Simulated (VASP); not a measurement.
# Sc2Si2B (P1) in VASP: single point with r2SCAN

Aim: the single point of Sc2Si2B with r2SCAN.

All numbers are computed with VASP 6.6.1; they aren't measurements. Logs are shortened: lines on timing, memory, paths and dates and some standing lists are left out, and cuts for length are marked.

## Step 1: The structure

The typed cell holds 5 atoms: a = 3.656 Å, b = 3.644 Å, c = 6.373 Å, α = 72.87°, β = 72.93°, γ = 90.36°.

The cell was built by a generator and needn't be a form met in nature.

## Step 2: Single point, r2SCAN

POSCAR

```
Sc2Si2B
1.0
   -0.0115223300      3.6560741700     -0.0171073800
    3.6435169500     -0.0115223300     -0.0210421500
    1.8497629000      1.8497282700     -5.8115923000
B Sc Si
1 2 2
Direct
    0.9846350000      0.0160920000      0.0017330000
    0.3447260000      0.3692830000      0.3037750000
    0.6711520000      0.6652100000      0.6978840000
    0.1640240000      0.1529380000      0.7078970000
    0.8660320000      0.8547450000      0.2609420000
```

INCAR.step1

```
SYSTEM = Sc2Si2B
PREC = Accurate
ENCUT = 520
ISMEAR = -5
SIGMA = 0.1
LREAL = .FALSE.
LASPH = .TRUE.
NELM = 100
LMAXMIX = 4
NBANDS = 24
GGA = PE
ALGO = Normal
EDIFF = 1E-4
LWAVE = .TRUE.
LCHARG = .FALSE.
```

INCAR.step2

```
SYSTEM = Sc2Si2B
PREC = Accurate
ENCUT = 520
EDIFF = 1E-7
ISMEAR = -1
SIGMA = 0.1
LREAL = .FALSE.
LASPH = .TRUE.
NELM = 100
ALGO = Normal
ISIF = 2
LWAVE = .FALSE.
LCHARG = .FALSE.
LMAXMIX = 4
METAGGA = R2SCAN
LMIXTAU = .TRUE.
LORBIT = 11
NBANDS = 24
ISTART = 1
```

KPOINTS

```
Automatic mesh
0
Gamma
  5 5 3
  0 0.5 0.5
```

Potentials or basis: VASP PAW PBE potentials, release 64 (B, Sc_sv, Si).

On the command line:

```console
$ cat potpaw_PBE.64/B/POTCAR potpaw_PBE.64/Sc_sv/POTCAR potpaw_PBE.64/Si/POTCAR > POTCAR
$ cp INCAR.step1 INCAR
$ mpirun -np 1 vasp_std > vasp.out
$ cp INCAR.step2 INCAR
$ mpirun -np 1 vasp_std > vasp.out
```

OUTCAR:

```text
SYSTEM = Sc2Si2B
   PREC = Accurate
   ENCUT = 520
   EDIFF = 1E-7
   ISMEAR = -1
   LREAL = .FALSE.
   LASPH = .TRUE.
   NELM = 100
   ISIF = 2
   METAGGA = R2SCAN
   LORBIT = 11
   ISTART = 1

 ion  position               nearest neighbor table
   1  0.985  0.016  0.002-   5 1.51   4 1.71
   2  0.345  0.369  0.304-   4 2.34   5 2.49   5 2.51   5 2.68   5 2.69   3 3.38   3 3.40
   3  0.671  0.665  0.698-   5 2.54   4 2.55   4 2.58   4 2.60   4 2.60   2 3.38   2 3.40
   4  0.164  0.153  0.708-   1 1.71   2 2.34   3 2.55   3 2.58   3 2.60   3 2.60
   5  0.866  0.855  0.261-   1 1.51   2 2.49   2 2.51   3 2.54   2 2.68   2 2.69

  LATTYP: Found a triclinic cell.
 ALAT       =     3.6561323503
 B/A-ratio  =     1.4162218510
 C/A-ratio  =     2.6582355498
 COS(alpha) =     0.0018231350
 COS(beta)  =     0.5663511768
 COS(gamma) =     0.7105279171

  Lattice vectors:

 A1 = (   0.0115223300,  -3.6560741700,   0.0171073800)
 A2 = (   3.6550392800,  -3.6675965000,  -0.0039347700)
 A3 = (  -5.4817575200,  -5.4942801100,   5.8497418300)

Analysis of symmetry for initial positions (statically):
=====================================================================
 Subroutine PRICEL returns:
 Original cell was already a primitive cell.

 Routine SETGRP: Setting up the symmetry group for a
 triclinic supercell.

 Subroutine GETGRP returns: Found  1 space group operations
 (whereof  1 operations were pure point group operations)
 out of a pool of  2 trial point group operations.

The static configuration has the point symmetry C_1 .

Analysis of symmetry for dynamics (positions and initial velocities):
=====================================================================
 Subroutine PRICEL returns:
 Original cell was already a primitive cell.

 Routine SETGRP: Setting up the symmetry group for a
 triclinic supercell.

 Subroutine GETGRP returns: Found  1 space group operations
 (whereof  1 operations were pure point group operations)
 out of a pool of  2 trial point group operations.

The dynamic configuration has the point symmetry C_1 .

 Subroutine INISYM returns: Found  1 space group operations
 (whereof  1 operations are pure point group operations),
 and found     1 'primitive' translations

----------------------------------------------------------------------------------------

                                     Primitive cell

  volume of cell :      77.1569

  direct lattice vectors                    reciprocal lattice vectors
    -0.011522330  3.656074170 -0.017107380     0.001372339  0.273931762  0.087624492
     3.643516950 -0.011522330 -0.021042150     0.274971934  0.001278016  0.087927170
     1.849762900  1.849728270 -5.811592300    -0.000999636 -0.000810991 -0.172646179

  length of vectors
     3.656132350  3.643595930  6.373203474     0.287608319  0.288690812  0.172650977

  position of ions in fractional coordinates (direct lattice)
     0.984635000  0.016092000  0.001733000
     0.344726000  0.369283000  0.303775000
     0.671152000  0.665210000  0.697884000
     0.164024000  0.152938000  0.707897000
     0.866032000  0.854745000  0.260942000

  ion indices of the primitive-cell ions
   primitive index   ion index
                 1           1
                 2           2
                 3           3
                 4           4
                 5           5

----------------------------------------------------------------------------------------

 KPOINTS: Automatic mesh

Automatic generation of k-mesh.
 Grid dimensions read from file:
 generate k-points for:    5    5    3

 Generating k-lattice:

  Cartesian coordinates                     Fractional coordinates (reciprocal lattice)
     0.000274468  0.054786352  0.017524898     0.200000000 -0.000000000  0.000000000
     0.054994387  0.000255603  0.017585434     0.000000000  0.200000000 -0.000000000
    -0.000333212 -0.000270330 -0.057548726     0.000000000  0.000000000  0.333333333

  Length of vectors
     0.057521664  0.057738162  0.057550326

  Shift w.r.t. Gamma in fractional coordinates (k-lattice)
     0.000000000  0.500000000  0.500000000

 Subroutine IBZKPT returns following result:
 ===========================================

 Found     38 irreducible k-points:

 Following reciprocal coordinates:
            Coordinates               Weight
 -0.000000  0.100000  0.166667      2.000000
  0.200000  0.100000  0.166667      2.000000
  0.400000  0.100000  0.166667      2.000000
 -0.400000  0.100000  0.166667      2.000000
 -0.200000  0.100000  0.166667      2.000000
 -0.000000  0.300000  0.166667      2.000000
[... 16 lines left out ...]
  0.400000 -0.100000  0.166667      2.000000
 -0.400000 -0.100000  0.166667      2.000000
 [... further k-points ...]
   k-points           NKPTS =     38   k-points in BZ     NKDIM =     38   number of bands    NBANDS=     24
   number of dos      NEDOS =    301   number of ions     NIONS =      5
   total plane-waves  NPLWV =  37632
   dimension x,y,z NGX =    28 NGY =   28 NGZ =   48
   dimension x,y,z NGXF=    56 NGYF=   56 NGZF=   96
   ions per type =               1   2   2
   NGX,Y,Z   is equivalent  to a cutoff of  12.73, 12.78, 12.52 a.u.
   NGXF,Y,Z  is equivalent  to a cutoff of  25.46, 25.55, 25.04 a.u.
 SYSTEM =  Sc2Si2B
   PREC   = accura    normal or accurate (medium, high low for compatibility)
   ISTART =      1    job   : 0-new  1-cont  2-samecut
   ICHARG =      0    charge: 1-file 2-atom 10-const
   ISPIN  =      1    spin polarized calculation?
   LNONCOLLINEAR =      F non collinear calculations
   LSORBIT =      F    spin-orbit coupling
   LASPH  =      T    aspherical Exc in radial PAW
   ENCUT  =  520.0 eV  38.22 Ry    6.18 a.u.   6.80  6.77 11.85*2*pi/ulx,y,z
   NELM   =    100;   NELMIN=  2; NELMDL=  0     # of ELM steps
   EDIFF  = 0.1E-06   stopping-criterion for ELM
   LREAL  =      F    real-space projection
   EDIFFG = 0.1E-05   stopping-criterion for IOM
   NSW    =      0    number of steps for IOM
   IBRION =     -1    ionic relax: 0-MD 1-quasi-New 2-CG
   NFREE  =      0    steps in history (QN), initial steepest desc. (CG)
   ISIF   =      2    stress and relaxation
   ISYM   =      2    0-nonsym 1-usesym 2-fastsym
   POTIM  = 0.5000    time-step for ionic-motion
   TEBEG  =    0.0;   TEEND  =   0.0 temperature during run
   PSTRESS=    0.0 pullay stress
   NELECT =      33.0000    total number of electrons
   NUPDOWN=      -1.0000    fix difference up-down
   EMIN   =  10.00;   EMAX   =-10.00  energy-range for DOS
   EFERMI =   0.00;   METHOD = LEGACY
   ISMEAR =    -1;   SIGMA  =   0.10  broadening in eV -4-tet -1-fermi 0-gaus
   EFERMI_NEDOS =   21; number of points for ismear=-14 and -15
   IALGO  =     38    algorithm
   IMIX   =      4    mixing-type and parameters
     AMIX     =   0.40;   BMIX     =  1.00
     AMIX_MAG =   1.60;   BMIX_MAG =  1.00
  volume/ion in A,a.u.               =      15.43       104.14
  Fermi-wavevector in a.u.,A,eV,Ry     =   1.233449  2.330881 20.699866  1.521397
  Thomas-Fermi vector in A             =   2.368179
   LORBIT       =     11    0 simple, 1 ext, 2 COOP (PROOUT), +10 PAW based schemes
   METAGGA = R2SCAN    functional components
   LHFCALC =     F    Hartree Fock is set to
   AEXX    =    0.0000 exact exchange contribution
   IVDW    =     0    specifies the selected vdW correction
   LEPSILON=     F    determine dielectric tensor
   LRPA    =     F    only Hartree local field effects (RPA)
 non-spin polarized calculation
  energy-cutoff  :      520.00
  volume of cell :       77.16
 maximum number of plane-waves:      2092
   NGX = 13   NGY = 13   NGZ = 23

 number of electron      33.0000000 magnetization

 Free energy of the ion-electron system (eV)
  ---------------------------------------------------
  ext. energy  EPLUGINS =         0.00000000
  ---------------------------------------------------
  free energy    TOTEN  =       -44.53955899 eV

  energy without entropy =      -44.48687868  energy(sigma->0) =      -44.51321884

 E-fermi :   6.3158     XC(G=0): -11.3500

 val. band max:        6.3148921222   @ k =  -0.4000   0.3000   0.1667
 cond. band min:       6.3674151682   @ k =  -0.2000   0.1000   0.5000
 fundamental gap:      0.0525230461
 Fermi energy:         6.3157838700

 k-point     1 :      -0.0000    0.1000    0.1667
  band No.  band energies     occupation
      1     -44.7669      2.00000
      2     -44.6471      2.00000
      3     -22.6227      2.00000
      4     -22.4776      2.00000
      5     -22.4530      2.00000
      6     -22.4336      2.00000
[... 16 lines left out ...]
     23       9.5796      0.00000
     24       9.8421      0.00000

 k-point     2 :       0.2000    0.1000    0.1667
  band No.  band energies     occupation
      1     -44.7644      2.00000
      2     -44.6453      2.00000
      3     -22.6201      2.00000
      4     -22.5115      2.00000
      5     -22.4608      2.00000
      6     -22.4251      2.00000
[... 16 lines left out ...]
     23       9.4105      0.00000
     24      10.3681      0.00000

 k-point     3 :       0.4000    0.1000    0.1667
  band No.  band energies     occupation
      1     -44.7599      2.00000
      2     -44.6428      2.00000
      3     -22.6103      2.00000
      4     -22.5711      2.00000
      5     -22.4510      2.00000
      6     -22.4453      2.00000
[... 16 lines left out ...]
     23       9.8580      0.00000
     24      10.0225      0.00000
[... 514 lines left out ...]
 k-point    23 :       0.4000   -0.1000    0.1667
  band No.  band energies     occupation
      1     -44.7600      2.00000
      2     -44.6427      2.00000
      3     -22.6124      2.00000
      4     -22.5703      2.00000
      5     -22.4528      2.00000
      6     -22.4450      2.00000
[... 16 lines left out ...]
     23       9.8665      0.00000
     24       9.9573      0.00000

 k-point    24 :      -0.4000   -0.1000    0.1667
  band No.  band energies     occupation
      1     -44.7597      2.00000
      2     -44.6430      2.00000
      3     -22.5962      2.00000
      4     -22.5797      2.00000
      5     -22.4586      2.00000
      6     -22.4398      2.00000
[... 16 lines left out ...]
     23       9.9562      0.00000
     24      10.3886      0.00000

 [... further k-points ...]

------------------------ aborting loop because EDIFF is reached ----------------------------------------

  FORCE on cell =-STRESS in cart. coord.  units (eV):
  Direction    XX          YY          ZZ          XY          YZ          ZX
  --------------------------------------------------------------------------------------
  -------------------------------------------------------------------------------------
  Total        7.7657866      7.6532442     42.1309188      0.3344884      0.0619411      1.8308694
  in kB      161.2581001    158.9211357    874.8568964      6.9457174      1.2862185     38.0183676
  external PRESSURE =     398.3453774 kB  Pullay stress =       0.0000000 kB

 VOLUME and BASIS-vectors are now :
 -----------------------------------------------------------------------------
  energy-cutoff  :      520.00
  volume of cell :       77.16
      direct lattice vectors                 reciprocal lattice vectors
    -0.011522330  3.656074170 -0.017107380     0.001372339  0.273931762  0.087624492
     3.643516950 -0.011522330 -0.021042150     0.274971934  0.001278016  0.087927170
     1.849762900  1.849728270 -5.811592300    -0.000999636 -0.000810991 -0.172646179

 POSITION                                       TOTAL-FORCE (eV/Angst)
 -----------------------------------------------------------------------------------
      0.05049      3.60292     -0.02725         1.025572     -0.698477     10.677234
      1.90343      1.81799     -1.77908        -1.405695     -0.022800      2.633171
      3.70689      3.73701     -4.08130        -0.360491     -0.090367     -0.967967
      1.86478      1.90734     -4.12003         0.208820      0.319143      2.831054
      3.58698      3.63910     -1.54929         0.531793      0.492501    -15.173492
 -----------------------------------------------------------------------------------
    total drift:                               -0.000028     -0.000414     -0.000579

  FREE ENERGIE OF THE ION-ELECTRON SYSTEM (eV)
  ---------------------------------------------------
  free  energy   TOTEN  =       -44.5395589895 eV

  energy  without entropy=      -44.4868786812  energy(sigma->0) =      -44.51321884

 total charge

# of ion       s       p       d       tot
------------------------------------------
    1        0.839   1.423   0.000   2.263
    2        2.206   6.188   1.287   9.681
    3        2.193   6.172   1.225   9.590
    4        0.825   1.200   0.000   2.025
    5        0.857   1.307   0.000   2.164
--------------------------------------------------
tot          6.921  16.291   2.512  25.724
```

It took 3.2 min on 1 thread of Intel Xeon Platinum 8559C (Emerald Rapids), shared host; peak memory 0.23 GiB.

Results:

| Quantity | Value |
| --- | --- |
| Free energy | -44.5396 eV |
| Pressure | 39.8 GPa |
| Largest force | 15.191 eV/Å |
| Band gap on the k mesh | none (metal or under the smearing width) |
| Valence electrons inside the program's atomic spheres | B 2.26; Sc 9.68, 9.59; Si 2.02, 2.16 |

Forces on the atoms (eV/Å):
```
B     1.026  -0.698  10.677
Sc   -1.406  -0.023   2.633
Sc   -0.360  -0.090  -0.968
Si    0.209   0.319   2.831
Si    0.532   0.493 -15.173
```

Caveat: the k mesh is coarse (spacing up to 0.36 Å⁻¹), so the values aren't converged; the pressure on the cell as given is tens of GPa; the PAW data sets were made with another functional, which shifts forces and pressure a little.
